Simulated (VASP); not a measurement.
Computed with MS2 meta-GGA, VASP's PBE PAW potentials (set 64) (plane waves; VASP).

Input for VASP

**POSCAR**
```
VN
1
    0.0000000000     2.0513081980     2.0513081980
    2.0513081980     0.0000000000     2.0513081980
    2.0513081980     2.0513081980     0.0000000000
V N
1 1
Direct
  0.0000000000   0.0000000000   0.0000000000
  0.5000000000   0.5000000000   0.5000000000
```

INCAR:
```
ALGO = Normal
EDIFF = 1E-7
ENCUT = 520
ISIF = 2
ISMEAR = 1
LASPH = .TRUE.
LCHARG = .FALSE.
LMAXMIX = 4
LMIXTAU = .TRUE.
LREAL = .FALSE.
LWAVE = .FALSE.
METAGGA = MS2
NELM = 100
PREC = Accurate
SIGMA = 0.1
SYSTEM = VN
```

### KPOINTS
```
Automatic mesh
0
Gamma
  15 15 15
0 0 0
```

POTCAR, in this order: V_sv N (PBE.64 set). Program: vasp_std.

Predict the energy per atom (σ→0), band gap (on the k-mesh).

```yaml
energy per atom (σ→0): -12.916 eV/atom
band gap (on the k-mesh): none (metal, semimetal or under 0.01 eV)
```

### OSZICAR
```
...
DAV:  16    -0.258325843701E+02    0.20024E-04   -0.87782E-06  3145   0.368E-02    0.247E-02
DAV:  17    -0.258325712956E+02    0.13075E-04   -0.21566E-05  3120   0.617E-02    0.245E-03
DAV:  18    -0.258325737077E+02   -0.24121E-05   -0.82125E-07  3155   0.131E-02    0.996E-04
DAV:  19    -0.258325727104E+02    0.99731E-06   -0.50617E-08  1570   0.240E-03    0.969E-04
DAV:  20    -0.258325725902E+02    0.12016E-06   -0.41400E-08  1560   0.234E-03    0.118E-03
DAV:  21    -0.258325723203E+02    0.26992E-06   -0.66979E-09  1560   0.111E-03    0.104E-03
DAV:  22    -0.258325724195E+02   -0.99194E-07   -0.21935E-09  1560   0.704E-04
   1 F= -.25832572E+02 E0= -.25832515E+02  d E =-.173331E-03
```

The compound is VN in the rock salt structure, which distorts at low temperature. It was relaxed first. The run is not spin-polarised, so no magnetic state was tried. VASP warned that the highest band is occupied, so more bands are needed.
